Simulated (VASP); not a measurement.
# Driving VASP from ASE on Pd (Palladium), part 2 of 3

Do ASE scripts that read Pd (Palladium) from different structure formats give one answer, and do several routes find one equilibrium volume? All runs use PBE. Left out of this account: 1 further run (self-consistent run: a reference on another mesh). The start is a cell from a database of measured crystal structures.

VASP 6.6.1; PBE; plane waves and PAW (Pd).

So far. Step 2 (Self-consistent run (PBE, through ASE)): The pressure is 6.40 GPa and the largest force 0.000 eV/Å, so the cell is not at a minimum at these settings. Step 3 (A single point (PBE, through ASE)): The energy lies -6.27 meV an atom from the first script, since this cell and mesh sample the zone at other points.

## Step 4: Relaxing cell and atoms (PBE, through ASE)

System of this step: Pd (Palladium). Symmetry: Fm-3m, No. 225, cubic system. The conventional cell has a = 3.893 Å, b = 3.893 Å, c = 3.893 Å, α = 90.00°, β = 90.00°, γ = 90.00°. Nearest to Pd lie 12 Pd at 2.75 Å.

The start need not lie at this functional's minimum. ISIF = 3 frees volume, shape and positions, and EDIFFG sets the threshold on forces and stress at which the search stops.

run.py reads:

```python
import numpy as np
from ase.calculators.vasp import Vasp
from ase import Atoms

atoms = Atoms(['Pd'],
              cell=[[0.0, 1.9465, 1.9465], [1.9465, 0.0, 1.9465], [1.9465, 1.9465, 0.0]],
              scaled_positions=[[0.0, 0.0, 0.0]],
              pbc=True)

calc = Vasp(
    xc='pbe',
    pp='PBE',
    prec='Accurate',
    encut=400,
    ediff=1e-06,
    nelm=100,
    ismear=-1,
    sigma=0.05,
    lreal=False,
    algo='Normal',
    nbands=11,
    lasph=True,
    lorbit=11,
    lwave=False,
    lcharg=False,
    kpar=2,
    ibrion=2,
    nsw=60,
    isif=3,
    ediffg=-0.01,
    pp_version='64',
    setups={'Pd': ''},
    kpts=(17, 17, 17),
    gamma=True,
    txt='vasp.out',
)
atoms.calc = calc

print("energy (eV):", round(atoms.get_potential_energy(), 6))
print("Fermi level (eV):", round(calc.get_fermi_level(), 4))
print("forces (eV/A):")
print(np.round(atoms.get_forces(), 4))
print("stress (GPa, Voigt, tension positive):", np.round(atoms.get_stress() * 160.21766, 3))
print("cell (A, degrees):", np.round(atoms.cell.cellpar(), 4))
print("volume (A^3):", round(atoms.get_volume(), 4))
print("positions:")
print(np.round(atoms.get_scaled_positions(), 5))
```

Potentials, in the order of the species: Pd (PBE family, release 64).

Run with:

```console
export ASE_VASP_COMMAND="mpirun -np 2 vasp_std"
python run.py
```

The program printed:

```text
energy (eV): -5.209265
Fermi level (eV): 9.2052
forces (eV/A):
[[ 0.  0. -0.]]
stress (GPa, Voigt, tension positive): [ 0.051  0.051  0.051 -0.    -0.    -0.   ]
cell (A, degrees): [ 2.7843  2.7843  2.7843 60.     60.     60.    ]
volume (A^3): 15.2629
positions:
[[0. 0. 0.]]
```

Elapsed: 9.8 s, on 2 MPI ranks of Intel Xeon 6975P-C (Granite Rapids), shared host; peak memory 0.25 GiB.

ASE turned this into the INCAR:

```
ENCUT = 400.000000
SIGMA = 0.050000
EDIFF = 1.00e-06
EDIFFG = -1.00e-02
ALGO = Normal
GGA = PE
PREC = Accurate
IBRION = 2
ISIF = 3
ISMEAR = -1
KPAR = 2
LORBIT = 11
NBANDS = 11
NELM = 100
NSW = 60
LASPH = .TRUE.
LCHARG = .FALSE.
LWAVE = .FALSE.
LREAL = .FALSE.
```

ASE turned this into the KPOINTS:

```
KPOINTS created by Atomic Simulation Environment
0
Gamma
17 17 17
0 0 0
```

vasp.out:

```text
[... set-up lines as in an earlier step ...]
 entering main loop
       N       E                     dE             d eps       ncg     rms          rms(c)
[... 12 cycles as in an earlier step ...]
   1 F= -.52109274E+01 E0= -.51999827E+01  d E =-.521093E+01
 curvature:   0.00 expect dE= 0.000E+00 dE for cont linesearch  0.000E+00
 trial: gam= 0.00000 g(F)=  0.586E-64 g(S)=  0.502E-01 ort = 0.000E+00 (trialstep = 0.100E+01)
 search vector abs. value=  0.502E-01
 bond charge predicted
       N       E                     dE             d eps       ncg     rms          rms(c)
DAV:   1    -0.614101370329E+01   -0.93009E+00   -0.16532E+01  4104   0.392E+01    0.664E+00
DAV:   2    -0.520068975765E+01    0.94032E+00   -0.49508E+00  4263   0.161E+01    0.242E+00
DAV:   3    -0.520030986302E+01    0.37989E-03   -0.24448E-02  4473   0.915E-01    0.147E+00
DAV:   4    -0.520088224841E+01   -0.57239E-03   -0.80957E-03  4415   0.665E-01    0.684E-02
DAV:   5    -0.520098190861E+01   -0.99660E-04   -0.12945E-04  4867   0.709E-02    0.368E-02
DAV:   6    -0.520101276979E+01   -0.30861E-04   -0.94197E-06  4410   0.273E-02    0.884E-03
DAV:   7    -0.520101158587E+01    0.11839E-05   -0.83358E-07  4090   0.542E-03    0.102E-03
DAV:   8    -0.520101165956E+01   -0.73684E-07   -0.24353E-08  2745   0.132E-03
   2 F= -.52010117E+01 E0= -.51890474E+01  d E =0.991571E-02
 trial-energy change:    0.009916  1 .order    0.007180   -0.050244    0.064604
 step:   0.4031(harm=  0.4375)  dis= 0.00000  next Energy=    -5.220875 (dE=-0.995E-02)
 bond charge predicted
       N       E                     dE             d eps       ncg     rms          rms(c)
DAV:   1    -0.555556785383E+01   -0.35456E+00   -0.57482E+00  4119   0.227E+01    0.397E+00
DAV:   2    -0.522018152463E+01    0.33539E+00   -0.15843E+00  4251   0.977E+00    0.719E-01
DAV:   3    -0.522012698405E+01    0.54541E-04   -0.13505E-02  4751   0.627E-01    0.453E-01
DAV:   4    -0.522068224707E+01   -0.55526E-03   -0.37581E-03  4311   0.484E-01    0.689E-02
DAV:   5    -0.522065517878E+01    0.27068E-04   -0.75228E-05  4420   0.755E-02    0.296E-02
DAV:   6    -0.522065861921E+01   -0.34404E-05   -0.34002E-06  4653   0.123E-02    0.193E-03
DAV:   7    -0.522065883703E+01   -0.21781E-06   -0.20179E-07  3227   0.327E-03
   3 F= -.52206588E+01 E0= -.52092650E+01  d E =-.973147E-02
 curvature:  -0.22 expect dE=-0.744E-06 dE for cont linesearch -0.744E-06
 trial: gam= 0.00000 g(F)=  0.427E-65 g(S)=  0.341E-05 ort =-0.414E-03 (trialstep = 0.881E+00)
 search vector abs. value=  0.341E-05
 reached required accuracy - stopping structural energy minimisation
```

Parts of OUTCAR (step 4):

```text
The static configuration has the point symmetry O_h .

 Found    165 irreducible k-points:

   NELECT =      10.0000    total number of electrons

 E-fermi :   9.2052

 k-point     1 :       0.0000    0.0000    0.0000
  band No.  band energies     occupation
    ...
      2       6.5258      2.00000
      3       6.5258      2.00000
      4       6.5258      2.00000
      5       8.0478      2.00000
      6       8.0478      2.00000
      7      26.3887      0.00000
      8      30.9708      0.00000
      9      30.9708      0.00000
     10      30.9708      0.00000
     11      35.5264      0.00000

 k-point     2 :       0.0588    0.0000    0.0000
  band No.  band energies     occupation
    ...
      2       6.4839      2.00000
      3       6.5676      2.00000
      4       6.5676      2.00000
      5       8.0286      2.00000
      6       8.0286      2.00000
      7      26.5095      0.00000
      8      30.1306      0.00000
      9      31.1033      0.00000
     10      31.1033      0.00000
     11      35.6312      0.00000

  Total       -0.0048565     -0.0048565     -0.0048565      0.0000000      0.0000000      0.0000000
  in kB       -0.5097984     -0.5097984     -0.5097984      0.0000000      0.0000000      0.0000000
  external PRESSURE =      -0.5097984 kB  Pullay stress =       0.0000000 kB

  energy-cutoff  :      400.00
  volume of cell :       15.26
      direct lattice vectors                 reciprocal lattice vectors
     0.000000000  1.968802732  1.968802732    -0.253961452  0.253961452  0.253961452
     1.968802732  0.000000000  1.968802732     0.253961452 -0.253961452  0.253961452
     1.968802732  1.968802732  0.000000000     0.253961452  0.253961452 -0.253961452

 POSITION                                       TOTAL-FORCE (eV/Angst)
 -----------------------------------------------------------------------------------
      0.00000      0.00000      0.00000         0.000000      0.000000     -0.000000
 -----------------------------------------------------------------------------------
    total drift:                                0.000000      0.000000     -0.000000

  FREE ENERGIE OF THE ION-ELECTRON SYSTEM (eV)
  ---------------------------------------------------
  free  energy   TOTEN  =        -5.2206588370 eV

  energy  without entropy=       -5.1978710725  energy(sigma->0) =       -5.20926495

 reached required accuracy - stopping structural energy minimisation

 total charge
# of ion       s       p       d       tot
------------------------------------------
    1        0.474   0.443   8.454   9.371

[... 7 parts as in an earlier step ...]

[... 5 further parts left out ...]
```

The run keeps the 48 symmetry operations of its start, so it cannot find a distortion of lower symmetry.

Relaxation path:

| step | energy less that of the first step (eV) | largest force (eV/Å) | pressure (GPa) | volume (Å³) |
| --- | --- | --- | --- | --- |
| 1 | 0.0000 | 0.0000 | 6.40 | 14.75 |
| 2 | 0.0099 | 0.0000 | -7.57 | 16.04 |
| 3 | -0.0097 | 0.0000 | -0.05 | 15.26 |

```
conventional cell, symmetrised  before  after  change
                         a (Å)   3.893  3.938  +1.1 %
                         b (Å)   3.893  3.938  +1.1 %
                         c (Å)   3.893  3.938  +1.1 %
              volume (Å³/atom)   14.75  15.26  +3.5 %
```

The relaxed structure:

```cif
data_structure
_symmetry_space_group_name_H-M 'P 1'
_symmetry_Int_Tables_number 1
_cell_length_a 2.7843
_cell_length_b 2.7843
_cell_length_c 2.7843
_cell_angle_alpha 60.000
_cell_angle_beta 60.000
_cell_angle_gamma 60.000
_cell_volume 15.26
loop_
_atom_site_label
_atom_site_type_symbol
_atom_site_fract_x
_atom_site_fract_y
_atom_site_fract_z
_atom_site_occupancy
Pd1 Pd 0.00000 0.00000 0.00000 1
```

Numbers from this step:

```yaml
electrons: 10
bands: 11
irreducible_k_points: 165
free_energy_toten: -5.221 eV
energy_at_zero_smearing: -5.209 eV
fermi_energy: 9.205 eV
pressure: -0.05098 GPa
scf_cycles_over_all_ionic_steps: 27
```

It ends with forces that vanish by symmetry and a pressure of -0.05 GPa.

## Step 5: Energy against volume, from ASE (PBE)

An ASE loop scales the volume and fits the energies, which gives the bulk modulus from energies alone.

run.py reads:

```python
import numpy as np
from ase.calculators.vasp import Vasp
from ase.io import read
from ase.eos import EquationOfState
from ase.units import GPa

atoms = read('Pd.cif')

calc = Vasp(
    xc='pbe',
    pp='PBE',
    prec='Accurate',
    encut=400,
    ediff=1e-06,
    nelm=100,
    ismear=-1,
    sigma=0.05,
    lreal=False,
    algo='Normal',
    nbands=11,
    lasph=True,
    lorbit=11,
    lwave=False,
    lcharg=False,
    kpar=2,
    isif=2,
    pp_version='64',
    setups={'Pd': ''},
    kpts=(17, 17, 17),
    gamma=True,
    txt='vasp.out',
)
atoms.calc = calc

cell, volumes, energies = atoms.get_cell(), [], []
for x in [0.94, 0.96, 0.98, 1.0, 1.02, 1.04, 1.06]:
    atoms.set_cell(cell * x ** (1 / 3), scale_atoms=True)
    volumes.append(atoms.get_volume())
    energies.append(atoms.get_potential_energy())
    print(f"{x:.2f}  V = {volumes[-1]:.4f} A^3  E = {energies[-1]:.6f} eV")
v0, e0, b0 = EquationOfState(volumes, energies, eos="birchmurnaghan").fit()
print(f"V0 = {v0:.4f} A^3  E0 = {e0:.6f} eV  B0 = {b0 / GPa:.2f} GPa")
```

Pd.cif reads:

```cif
data_Pd
_cell_length_a 2.75276670
_cell_length_b 2.75276670
_cell_length_c 2.75276670
_cell_angle_alpha 60.00000000
_cell_angle_beta 60.00000000
_cell_angle_gamma 60.00000000
_space_group_name_H-M_alt 'P1'
_space_group_name_Hall 'P 1'
_space_group_IT_number 1
loop_
_space_group_symop_operation_xyz
'x,y,z'
loop_
_atom_site_label
_atom_site_type_symbol
_atom_site_symmetry_multiplicity
_atom_site_Wyckoff_symbol
_atom_site_fract_x
_atom_site_fract_y
_atom_site_fract_z
_atom_site_occupancy
Pd1 Pd 1 a 0.0000000000 0.0000000000 0.0000000000 1
```

The program printed:

```text
0.94  V = 13.8650 A^3  E = -5.123889 eV
0.96  V = 14.1600 A^3  E = -5.158499 eV
0.98  V = 14.4550 A^3  E = -5.183539 eV
1.00  V = 14.7500 A^3  E = -5.199983 eV
1.02  V = 15.0450 A^3  E = -5.208964 eV
1.04  V = 15.3400 A^3  E = -5.211332 eV
1.06  V = 15.6350 A^3  E = -5.207815 eV
V0 = 15.3050 A^3  E0 = -5.211362 eV  B0 = 167.09 GPa
```

Elapsed: 29 s, on 2 MPI ranks; peak memory 0.24 GiB.

The INCAR that ASE wrote:

```
ENCUT = 400.000000
SIGMA = 0.050000
EDIFF = 1.00e-06
ALGO = Normal
GGA = PE
PREC = Accurate
ISIF = 2
ISMEAR = -1
KPAR = 2
LORBIT = 11
NBANDS = 11
NELM = 100
LASPH = .TRUE.
LCHARG = .FALSE.
LWAVE = .FALSE.
LREAL = .FALSE.
```

ASE turned this into the KPOINTS:

```
KPOINTS created by Atomic Simulation Environment
0
Gamma
17 17 17
0 0 0
```

VASP's own log, vasp.out (the last of its runs):

```text
[banner, memory and clock lines left out]
running    2 mpi-ranks, on    1 nodes
 distrk:  each k-point on    1 cores,    2 groups
 distr:  one band on    1 cores,    1 groups

 POSCAR found type information on POSCAR Pd
 POSCAR found :  1 types and       1 ions
 LDA part: xc-table for (Slater+PW92), standard interpolation
 POSCAR, INCAR and KPOINTS ok, starting setup
 FFT: planning ... GRIDC
 FFT: planning ... GRID_SOFT
 FFT: planning ... GRID
 WAVECAR not read
 WARNING: random wavefunctions but no delay for mixing, default for NELMDL
 entering main loop
       N       E                     dE             d eps       ncg     rms          rms(c)
DAV:   1     0.342414771338E+02    0.34241E+02   -0.43390E+03  3710   0.672E+02
DAV:   2    -0.502602184223E+01   -0.39267E+02   -0.37971E+02  4210   0.158E+02
DAV:   3    -0.548686592432E+01   -0.46084E+00   -0.45921E+00  4315   0.179E+01
DAV:   4    -0.548932258127E+01   -0.24567E-02   -0.24563E-02  4381   0.141E+00
DAV:   5    -0.548935342376E+01   -0.30842E-04   -0.30841E-04  4765   0.137E-01    0.657E+00
DAV:   6    -0.522950447343E+01    0.25985E+00   -0.11626E+00  4446   0.860E+00    0.320E+00
DAV:   7    -0.522245606915E+01    0.70484E-02   -0.64429E-03  4514   0.592E-01    0.177E+00
DAV:   8    -0.521948997810E+01    0.29661E-02   -0.88511E-04  4476   0.220E-01    0.485E-02
DAV:   9    -0.521949016750E+01   -0.18940E-06   -0.33335E-05  4723   0.475E-02    0.171E-02
DAV:  10    -0.521949396788E+01   -0.38004E-05   -0.48734E-06  4395   0.197E-02    0.498E-03
DAV:  11    -0.521949349202E+01    0.47586E-06   -0.14500E-07  2844   0.365E-03
   1 F= -.52194935E+01 E0= -.52078154E+01  d E =-.233561E-01
```

OUTCAR, selected parts (step 5):

```text
   ENCUT  =  400.0 eV  29.40 Ry    5.42 a.u.   4.58  4.58  4.58*2*pi/ulx,y,z

   NELECT =      10.0000    total number of electrons

 E-fermi :   8.8219

 k-point     1 :       0.0000    0.0000    0.0000
  band No.  band energies     occupation
    ...
      2       6.2440      2.00000
      3       6.2440      2.00000
      4       6.2440      2.00000
      5       7.7068      2.00000
      6       7.7068      2.00000
      7      25.9796      0.00000
      8      30.4254      0.00000
      9      30.4254      0.00000
     10      30.4254      0.00000
     11      35.1431      0.00000

  Total       -0.3639909     -0.3639909     -0.3639909      0.0000000     -0.0000000      0.0000000
  in kB      -37.2994193    -37.2994193    -37.2994193      0.0000000     -0.0000000      0.0000000
  external PRESSURE =     -37.2994193 kB  Pullay stress =       0.0000000 kB

 POSITION                                       TOTAL-FORCE (eV/Angst)
 -----------------------------------------------------------------------------------
      0.00000      0.00000      0.00000        -0.000000      0.000000      0.000000
 -----------------------------------------------------------------------------------
    total drift:                                0.000000      0.000000      0.000000

  FREE ENERGIE OF THE ION-ELECTRON SYSTEM (eV)
  ---------------------------------------------------
  free  energy   TOTEN  =        -5.2194934920 eV

  energy  without entropy=       -5.1961373831  energy(sigma->0) =       -5.20781544

[... 4 parts as in an earlier step ...]

[... 12 further parts left out ...]
```

This step gave:

```
bulk modulus                  : 167.1 GPa
equilibrium volume of the fit : 15.30 Å³/atom
```

The fitted volume lies +0.28 % from the relaxed one.

(Part 2 of 3 ends here.)

[Lines on the potential files, build, host, timing and source positions are cut from VASP's logs without a mark.]

[Logs are printed without paths, hosts, clocks, repeated set-up lines and the standing remarks that a program may print on its own settings, such as how far it seeks lower states.]

[Hosts, paths, dates, database ids (printed as entryN), source tags and the programs' standing remarks are cut or masked in the printed files.]

[A measured line is paired with the nearest computed mode of its activity, which favours agreement.]

[In band tables of VASP the shares of atoms and orbitals are scaled to a sum of 1 inside the atoms' spheres.]
